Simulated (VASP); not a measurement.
# Li5Lu3 (R-3m) in VASP: further runs

Runs on Li5Lu3. Level: PBEsol. Tasks: single point, relaxation of volume and atoms at fixed shape.

All numbers are computed with VASP 6.6.1; they aren't measurements. Logs are shortened: lines on timing, memory, paths and dates and some standing lists are left out, and cuts for length are marked.

### 1 The cell of the first run

Symmetry: R-3m, No. 166, trigonal system. The conventional cell has a = 6.433 Å, b = 6.433 Å, c = 15.758 Å, α = 90.00°, β = 90.00°, γ = 120.00°. Within 4.2 Å of Lu (site symmetry 2/m) lie 4 Lu at 3.22 Å and 8 Li at 3.22 Å. Li (site symmetry 2/m) has 4 Lu at 3.22 Å and 8 Li at 3.22 Å within 4.2 Å. Within 4.2 Å of Li (site symmetry -3m) lie 6 Lu at 3.22 Å and 6 Li at 3.22 Å. Within 4.2 Å of Li (site symmetry -3m) lie 6 Lu at 3.22 Å and 6 Li at 3.22 Å.

### 2 Single point, PBEsol

INCAR

```
SYSTEM = Li5Lu3
PREC = Accurate ; ENCUT = 750
EDIFF = 1E-6 ; ISMEAR = -1
SIGMA = 0.05 ; LREAL = .False.
LASPH = .True. ; NELM = 120
ALGO = Normal ; ISIF = 2
LWAVE = .False. ; LCHARG = .False.
GGA = PS ; NBANDS = 55
GGA_COMPAT = .False.
```

KPOINTS

```
Automatic mesh
0
Gamma
  4 4 4
  0 0 0
```

POSCAR

```
Li5Lu3
1.0
    0.0000000000      4.5488995239      4.5488995239
    4.5488995239      0.0000000000      4.5488995239
    4.5488995239      4.5488995239      0.0000000000
Lu Li
3 5
Direct
    0.0000000000      0.0000000000      0.0000000000
    0.0000000000      0.5000000000      0.5000000000
    0.5000000000      0.5000000000      0.0000000000
    0.0000000000      0.0000000000      0.5000000000
    0.0000000000      0.5000000000      0.0000000000
    0.5000000000      0.0000000000      0.0000000000
    0.5000000000      0.0000000000      0.5000000000
    0.5000000000      0.5000000000      0.5000000000
```

Potentials or basis: VASP PAW PBE potentials, release 64 (Lu, Li_sv).

Run with:

```
> cat potpaw_PBE.64/Lu/POTCAR potpaw_PBE.64/Li_sv/POTCAR > POTCAR
> mpirun -np 1 vasp_std > vasp.out
```

OUTCAR:

```text
SYSTEM = Li5Lu3
   PREC = Accurate
   ENCUT = 750
   EDIFF = 1E-6
   ISMEAR = -1
   LREAL = .False.
   LASPH = .True.
   NELM = 120
   ISIF = 2
   GGA = PS

 ion  position               nearest neighbor table
   1  0.000  0.000  0.000-   2 3.22   2 3.22   3 3.22   3 3.22
   2  0.000  0.500  0.500-   1 3.22   3 3.22   1 3.22   3 3.22
   3  0.500  0.500  0.000-   2 3.22   1 3.22   1 3.22   2 3.22
   4  0.000  0.000  0.500-
   5  0.000  0.500  0.000-
   6  0.500  0.000  0.000-
   7  0.500  0.000  0.500-
   8  0.500  0.500  0.500-

  LATTYP: Found a face centered cubic cell.
 ALAT       =     9.0977990478

  Lattice vectors:

 A1 = (   0.0000000000,   4.5488995239,   4.5488995239)
 A2 = (   4.5488995239,   0.0000000000,   4.5488995239)
 A3 = (   4.5488995239,   4.5488995239,   0.0000000000)

Analysis of symmetry for initial positions (statically):
=====================================================================
 Subroutine PRICEL returns:
 Original cell was already a primitive cell.

 Routine SETGRP: Setting up the symmetry group for a
 face centered cubic supercell.

 Subroutine GETGRP returns: Found 12 space group operations
 (whereof  4 operations were pure point group operations)
 out of a pool of 48 trial point group operations.

The static configuration has the point symmetry C_2h.
 The point group associated with its full space group is D_3d.

Analysis of symmetry for dynamics (positions and initial velocities):
=====================================================================
 Subroutine PRICEL returns:
 Original cell was already a primitive cell.

 Routine SETGRP: Setting up the symmetry group for a
 face centered cubic supercell.

 Subroutine GETGRP returns: Found 12 space group operations
 (whereof  4 operations were pure point group operations)
 out of a pool of 48 trial point group operations.

The dynamic configuration has the point symmetry C_2h.
 The point group associated with its full space group is D_3d.

 Subroutine INISYM returns: Found 12 space group operations
 (whereof  4 operations are pure point group operations),
 and found     1 'primitive' translations

----------------------------------------------------------------------------------------

                                     Primitive cell

  volume of cell :     188.2561

  direct lattice vectors                    reciprocal lattice vectors
     0.000000000  4.548899524  4.548899524    -0.109916695  0.109916695  0.109916695
     4.548899524  0.000000000  4.548899524     0.109916695 -0.109916695  0.109916695
     4.548899524  4.548899524  0.000000000     0.109916695  0.109916695 -0.109916695

  length of vectors
     6.433115401  6.433115401  6.433115401     0.190381300  0.190381300  0.190381300

  position of ions in fractional coordinates (direct lattice)
     0.000000000  0.000000000  0.000000000
     0.000000000  0.500000000  0.500000000
     0.500000000  0.500000000  0.000000000
     0.000000000  0.000000000  0.500000000
     0.000000000  0.500000000  0.000000000
     0.500000000  0.000000000  0.000000000
     0.500000000  0.000000000  0.500000000
     0.500000000  0.500000000  0.500000000

  ion indices of the primitive-cell ions
   primitive index   ion index
                 1           1
                 2           2
                 3           3
                 4           4
                 5           5
                 6           6
                 7           7
                 8           8

----------------------------------------------------------------------------------------

 KPOINTS: Automatic mesh

Automatic generation of k-mesh.
 Grid dimensions read from file:
 generate k-points for:    4    4    4

 Generating k-lattice:

  Cartesian coordinates                     Fractional coordinates (reciprocal lattice)
    -0.027479174  0.027479174  0.027479174     0.250000000  0.000000000  0.000000000
     0.027479174 -0.027479174  0.027479174     0.000000000  0.250000000  0.000000000
     0.027479174  0.027479174 -0.027479174     0.000000000  0.000000000  0.250000000

  Length of vectors
     0.047595325  0.047595325  0.047595325

  Shift w.r.t. Gamma in fractional coordinates (k-lattice)
     0.000000000  0.000000000  0.000000000

 Subroutine IBZKPT returns following result:
 ===========================================

 Found     13 irreducible k-points:

 Following reciprocal coordinates:
            Coordinates               Weight
  0.000000  0.000000  0.000000      1.000000
  0.250000  0.000000  0.000000      6.000000
  0.250000  0.250000  0.250000      2.000000
  0.500000  0.000000  0.000000      3.000000
  0.500000  0.500000  0.500000      1.000000
  0.250000  0.250000  0.000000      6.000000
  0.500000  0.250000  0.000000     12.000000
  0.250000  0.250000 -0.250000      6.000000
  0.500000  0.250000  0.500000      6.000000
 -0.250000  0.250000  0.000000      6.000000
  0.250000  0.250000  0.500000      6.000000
  0.500000  0.500000  0.000000      3.000000
 -0.250000  0.500000  0.250000      6.000000
   k-points           NKPTS =     13   k-points in BZ     NKDIM =     13   number of bands    NBANDS=     55
   number of dos      NEDOS =    301   number of ions     NIONS =      8
   total plane-waves  NPLWV = 216000
   dimension x,y,z NGX =    60 NGY =   60 NGZ =   60
   dimension x,y,z NGXF=   120 NGYF=  120 NGZF=  120
   ions per type =               3   5
   NGX,Y,Z   is equivalent  to a cutoff of  15.51, 15.51, 15.51 a.u.
   NGXF,Y,Z  is equivalent  to a cutoff of  31.01, 31.01, 31.01 a.u.
 SYSTEM =  Li5Lu3
   PREC   = accura    normal or accurate (medium, high low for compatibility)
   ISTART =      0    job   : 0-new  1-cont  2-samecut
   ICHARG =      2    charge: 1-file 2-atom 10-const
   ISPIN  =      1    spin polarized calculation?
   LNONCOLLINEAR =      F non collinear calculations
   LSORBIT =      F    spin-orbit coupling
   LASPH  =      T    aspherical Exc in radial PAW
   ENCUT  =  750.0 eV  55.12 Ry    7.42 a.u.  14.37 14.37 14.37*2*pi/ulx,y,z
   NELM   =    120;   NELMIN=  2; NELMDL= -5     # of ELM steps
   EDIFF  = 0.1E-05   stopping-criterion for ELM
   LREAL  =      F    real-space projection
[... 7 lines left out ...]
   TEBEG  =    0.0;   TEEND  =   0.0 temperature during run
   PSTRESS=    0.0 pullay stress
   NELECT =      90.0000    total number of electrons
   NUPDOWN=      -1.0000    fix difference up-down
   EMIN   =  10.00;   EMAX   =-10.00  energy-range for DOS
   EFERMI =   0.00;   METHOD = LEGACY
   ISMEAR =    -1;   SIGMA  =   0.05  broadening in eV -4-tet -1-fermi 0-gaus
   EFERMI_NEDOS =   21; number of points for ismear=-14 and -15
   IALGO  =     38    algorithm
   IMIX   =      4    mixing-type and parameters
     AMIX     =   0.40;   BMIX     =  1.00
     AMIX_MAG =   1.60;   BMIX_MAG =  1.00
  volume/ion in A,a.u.               =      23.53       158.80
  Fermi-wavevector in a.u.,A,eV,Ry     =   1.280087  2.419013 22.294799  1.638622
  Thomas-Fermi vector in A             =   2.412535
   LORBIT       =      0    0 simple, 1 ext, 2 COOP (PROOUT), +10 PAW based schemes
   GGA     = PS    functional components
   LHFCALC =     F    Hartree Fock is set to
   AEXX    =    0.0000 exact exchange contribution
   IVDW    =     0    specifies the selected vdW correction
   LEPSILON=     F    determine dielectric tensor
   LRPA    =     F    only Hartree local field effects (RPA)
 non-spin polarized calculation
  energy-cutoff  :      750.00
  volume of cell :      188.26
 maximum number of plane-waves:      8836
 NGX is ok and might be reduce to    60
   NGX = 29   NGY = 29   NGZ = 29

 number of electron      90.0000002 magnetization

 Free energy of the ion-electron system (eV)
  ---------------------------------------------------
  ext. energy  EPLUGINS =         0.00000000
  ---------------------------------------------------
  free energy    TOTEN  =       -22.81902334 eV

  energy without entropy =      -22.74113954  energy(sigma->0) =      -22.78008144

 E-fermi :   1.2585     XC(G=0):  -8.7802

 val. band max:        1.2414113892   @ k =   0.2500   0.2500   0.5000
 cond. band min:       1.2687019588   @ k =   0.2500   0.2500   0.2500
 fundamental gap:      0.0272905696
 Fermi energy:         1.2585118836

 k-point     1 :       0.0000    0.0000    0.0000
  band No.  band energies     occupation
      1     -55.2369      2.00000
      2     -55.1993      2.00000
      3     -55.1993      2.00000
      4     -44.3760      2.00000
      5     -44.3707      2.00000
      6     -44.3707      2.00000
[... 47 lines left out ...]
     54       3.3596      0.00000
     55       3.3596      0.00000

 k-point     2 :       0.2500    0.0000    0.0000
  band No.  band energies     occupation
      1     -55.2321      2.00000
      2     -55.2041      2.00000
      3     -55.1993      2.00000
      4     -44.3754      2.00000
      5     -44.3714      2.00000
      6     -44.3707      2.00000
[... 47 lines left out ...]
     54       3.5821      0.00000
     55       3.8244      0.00000

 k-point     3 :       0.2500    0.2500    0.2500
  band No.  band energies     occupation
      1     -55.2369      2.00000
      2     -55.1993      2.00000
      3     -55.1993      2.00000
      4     -44.3761      2.00000
      5     -44.3707      2.00000
      6     -44.3707      2.00000
[... 514 lines left out ...]
 k-point    12 :       0.5000    0.5000    0.0000
  band No.  band energies     occupation
      1     -55.2244      2.00000
      2     -55.2119      2.00000
      3     -55.1993      2.00000
      4     -44.3742      2.00000
      5     -44.3725      2.00000
      6     -44.3707      2.00000
[... 47 lines left out ...]
     54       4.1559      0.00000
     55       4.5573      0.00000

 k-point    13 :      -0.2500    0.5000    0.2500
  band No.  band energies     occupation
      1     -55.2244      2.00000
      2     -55.2119      2.00000
      3     -55.1993      2.00000
      4     -44.3743      2.00000
      5     -44.3725      2.00000
      6     -44.3707      2.00000
[... 47 lines left out ...]
     54       4.0992      0.00000
     55       4.8487      0.00000

------------------------ aborting loop because EDIFF is reached ----------------------------------------

  FORCE on cell =-STRESS in cart. coord.  units (eV):
  Direction    XX          YY          ZZ          XY          YZ          ZX
  --------------------------------------------------------------------------------------
  -------------------------------------------------------------------------------------
  Total       -0.0062923     -0.0062923     -0.0062923      0.2872350      0.2872350      0.2872350
  in kB       -0.0535513     -0.0535513     -0.0535513      2.4445500      2.4445500      2.4445500
  external PRESSURE =      -0.0535513 kB  Pullay stress =       0.0000000 kB

 VOLUME and BASIS-vectors are now :
 -----------------------------------------------------------------------------
  energy-cutoff  :      750.00
  volume of cell :      188.26
      direct lattice vectors                 reciprocal lattice vectors
     0.000000000  4.548899524  4.548899524    -0.109916695  0.109916695  0.109916695
     4.548899524  0.000000000  4.548899524     0.109916695 -0.109916695  0.109916695
     4.548899524  4.548899524  0.000000000     0.109916695  0.109916695 -0.109916695

 POSITION                                       TOTAL-FORCE (eV/Angst)
 -----------------------------------------------------------------------------------
      0.00000      0.00000      0.00000        -0.000000     -0.000000     -0.000000
      4.54890      2.27445      2.27445         0.000000      0.000000      0.000000
      2.27445      2.27445      4.54890        -0.000000     -0.000000      0.000000
      2.27445      2.27445      0.00000        -0.000000      0.000000     -0.000000
      2.27445      0.00000      2.27445        -0.000000     -0.000000      0.000000
      0.00000      2.27445      2.27445         0.000000     -0.000000      0.000000
      2.27445      4.54890      2.27445        -0.000000     -0.000000      0.000000
      4.54890      4.54890      4.54890        -0.000000     -0.000000      0.000000
 -----------------------------------------------------------------------------------
    total drift:                                0.000000     -0.000000      0.000000

  FREE ENERGIE OF THE ION-ELECTRON SYSTEM (eV)
  ---------------------------------------------------
  free  energy   TOTEN  =       -22.8190233429 eV

  energy  without entropy=      -22.7411395442  energy(sigma->0) =      -22.78008144
```

It took 3.9 min on 1 thread of Intel Xeon Platinum 8488C (Sapphire Rapids), shared host; peak memory 0.6 GiB.

What came out:

* Free energy: -22.8190 eV
* Pressure: 0.0 GPa
* Band gap on the k mesh: zero (bands 45 and 46 overlap by 0.20 eV)

Caveat: the PAW data sets were made with another functional, which shifts forces and pressure a little; spin-orbit coupling is left out, which moves the levels of the heavy elements.

### 3 Relaxation of volume and atoms at fixed shape, PBEsol

This run uses another cell than the first one, of 24.33 Å³/atom.

INCAR

```
SYSTEM = Li5Lu3
PREC = Accurate
ENCUT = 750
EDIFF = 1E-7
ISMEAR = -1
SIGMA = 0.05
LREAL = .FALSE.
LASPH = .TRUE.
NELM = 120
ALGO = Normal
ISIF = 8
LWAVE = .FALSE.
LCHARG = .FALSE.
GGA = PS
IBRION = 2
NSW = 80
EDIFFG = -0.02
GGA_COMPAT = .FALSE.
NELMIN = 4
```

KPOINTS

```
Automatic mesh
0
G
  4 4 4
  0 0 0
```

Changes to POSCAR since step 2:

```diff
@@ -2,5 +2,5 @@
 1.0
-    0.0000000000      4.5488995239      4.5488995239
-    4.5488995239      0.0000000000      4.5488995239
-    4.5488995239      4.5488995239      0.0000000000
+    0.0000000000      4.6000000000      4.6000000000
+    4.6000000000      0.0000000000      4.6000000000
+    4.6000000000      4.6000000000      0.0000000000
 Lu Li
```

Potentials or basis: VASP PAW PBE potentials, release 64 (Lu, Li_sv).

Run with:

```
> cat potpaw_PBE.64/Lu/POTCAR potpaw_PBE.64/Li_sv/POTCAR > POTCAR
> mpirun -np 1 vasp_std > vasp.out
```

It took 16 min on 1 thread of Intel Xeon Platinum 8259CL at 2.50GHz (Skylake/Cascade Lake), shared host; peak memory 0.63 GiB.

The run converged. Its results:

```
Free energy                           : -22.8212 eV
Relaxed volume                        : 23.43 Å³/atom
Relaxed cell                          : a = 6.424 Å, b = 6.424 Å, c = 6.424 Å, α = 60.00°, β = 60.00°, γ = 60.00°
Space group after relaxing (to 0.1 Å) : R-3m (No. 166)
Energy gained by relaxing             : 1.9 meV/atom
Ionic steps                           : 3
Pressure after relaxing               : 0.1 GPa
Band gap on the k mesh                : zero (bands 45 and 46 overlap by 0.21 eV)
```

Stress tensor (GPa, compression positive):
```
0.11 0.23 0.23
0.23 0.11 0.23
0.23 0.23 0.11
```

The path:
| step | energy change (eV) | largest force (eV/Å) | pressure (GPa) | volume (Å³) |
| --- | --- | --- | --- | --- |
| 1 | 0.0000 | 0.0000 | -0.80 | 194.67 |
| 2 | -0.0123 | 0.0000 | -0.38 | 191.28 |
| 3 | -0.0154 | 0.0000 | 0.11 | 187.42 |

Final structure:
```xyz
8
Lattice="0.0000 4.5422 4.5422 4.5422 0.0000 4.5422 4.5422 4.5422 0.0000" Properties=species:S:1:pos:R:3 pbc="T T T"
Lu    0.0000    0.0000    0.0000
Lu    4.5422    2.2711    2.2711
Lu    2.2711    2.2711    4.5422
Li    2.2711    2.2711    0.0000
Li    2.2711    0.0000    2.2711
Li    0.0000    2.2711    2.2711
Li    2.2711    4.5422    2.2711
Li    4.5422    4.5422    4.5422
```

Levels at points of the mesh, in eV from the Fermi level:
```tsv
k point	band 42	band 43	band 44	band 45	band 46	band 47	band 48	band 49
(0.00, 0.00, 0.00)	-0.76	-0.76	-0.41	0.16	0.16	0.17	0.34	0.34
(0.50, 0.00, 0.00)	-0.81	-0.80	-0.21	-0.12	-0.05	-0.04	0.32	1.26
(0.50, 0.50, 0.50)	-1.41	-1.41	-0.87	-0.02	-0.02	0.69	0.69	0.73
(0.50, 0.50, 0.00)	-1.53	-1.16	-0.95	-0.18	0.03	0.93	1.07	1.13
```

Caveat: the PAW data sets were made with another functional, which shifts forces and pressure a little; spin-orbit coupling is left out, which moves the levels of the heavy elements.

The gap in the log of VASP goes by the Fermi energy; the results here count the filled bands.